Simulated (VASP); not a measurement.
## BaS in VASP 6.6.1, single-point calculation

INCAR

```
IBRION = -1
SIGMA = 0.02
ISIF = 2
ENCUT = 520
LREAL = .FALSE.
EDIFF = 1E-7
LCHARG = .FALSE.
METAGGA = MBJ
NBANDS = 15
LASPH = .TRUE.
LWAVE = .FALSE.
PREC = Accurate
ISMEAR = -1
NELM = 120
NSW = 0
```

KPOINTS

```
KPOINTS created by Atomic Simulation Environment
0
Gamma
8 8 8
0 0 0
```

POSCAR

```
Ba S
 1.0000000000000000
     0.0000000000000000    3.3723856668000001    3.1586207221999998
     3.3723856668000001    0.0000000000000000    3.1586207221999998
     3.3723856668000001    3.3723856668000001    0.0000000000000000
 Ba  S
   1   1
Cartesian
  0.0000000000000000  0.0000000000000000  0.0000000000000000
  3.3723856668000001  3.3723856668000001  3.1586207221999998
```

The recommended PBE PAW datasets give the neutral cell 16 valence electrons.

Command

```
mpirun -np 1 vasp_std
```

How does this run end, and what does it give?

It didn't converge.

OSZICAR

```
N       E                     dE             d eps       ncg     rms          rms(c)
DAV:   1     0.516605526632E+03    0.51661E+03   -0.67568E+03  1770   0.919E+02
DAV:   2     0.425380657064E+03   -0.91225E+02   -0.83585E+02  2430   0.170E+02
DAV:   3     0.419896025748E+03   -0.54846E+01   -0.54437E+01  2489   0.437E+01
DAV:   4     0.419812286870E+03   -0.83739E-01   -0.83701E-01  2118   0.553E+00
DAV:   5     0.419810396054E+03   -0.18908E-02   -0.18908E-02  2339   0.691E-01    0.744E+00
DAV:   6     0.419507721292E+03   -0.30267E+00   -0.80216E+00  2281   0.220E+01    0.103E+01
DAV:   7     0.419499825136E+03   -0.78962E-02   -0.71880E-01  1854   0.598E+00    0.102E+01
DAV:   8     0.418239525299E+03   -0.12603E+01   -0.15231E+00  2057   0.718E+00    0.152E+01
DAV:   9     0.420759883533E+03    0.25204E+01   -0.97170E+00  1966   0.189E+01    0.737E+00
DAV:  10     0.420951467935E+03    0.19158E+00   -0.58384E+00  2001   0.173E+01    0.150E+01
...
DAV: 112     0.433254252673E+03    0.36095E+02   -0.16392E+02  2538   0.102E+02    0.135E+01
DAV: 113     0.423420505034E+03   -0.98337E+01   -0.14763E+02  2254   0.103E+02    0.304E+01
DAV: 114     0.332152467864E+03   -0.91268E+02   -0.78808E+02  3069   0.290E+02    0.232E+01
DAV: 115     0.527093091904E+02   -0.27944E+03   -0.56911E+03  1885   0.125E+03    0.102E+01
DAV: 116     0.426439111635E+03    0.37373E+03   -0.21535E+03  2421   0.376E+02    0.157E+01
DAV: 117     0.376017633090E+03   -0.50421E+02   -0.37808E+02  2909   0.241E+02    0.318E+01
DAV: 118     0.401475839028E+03    0.25458E+02   -0.87320E+02  2873   0.280E+02    0.369E+01
DAV: 119     0.252990883316E+03   -0.14848E+03   -0.16147E+03  3313   0.408E+02    0.242E+01
DAV: 120     0.431132293417E+03    0.17814E+03   -0.17037E+03  2491   0.432E+02
   1 F= 0.43113229E+03 E0= 0.43113229E+03  d E =-.576785E-12
```

Standard output (part)

```
POSCAR found type information on POSCAR BaS
 POSCAR found :  2 types and       2 ions
 LDA part: xc-table for (None), standard interpolation
 POSCAR, INCAR and KPOINTS ok, starting setup
 WAVECAR not read
 entering main loop
|     The electronic self-consistency was not achieved in the given           |
|     number of steps (NELM). The forces and other quantities evaluated       |
|     might not be reliable so examine the results carefully. If you find     |
|     spurious results, we suggest increasing NELM, if you were close to      |
|     convergence or switching to a different ALGO or adjusting the           |
|     density mixing parameters otherwise.                                    |
```

Cost: the VASP run behind this (2 atoms in its input) lasted 11 min of wall time on one MPI rank of Intel Xeon Platinum 8488C. The host was shared, so the time is rough.
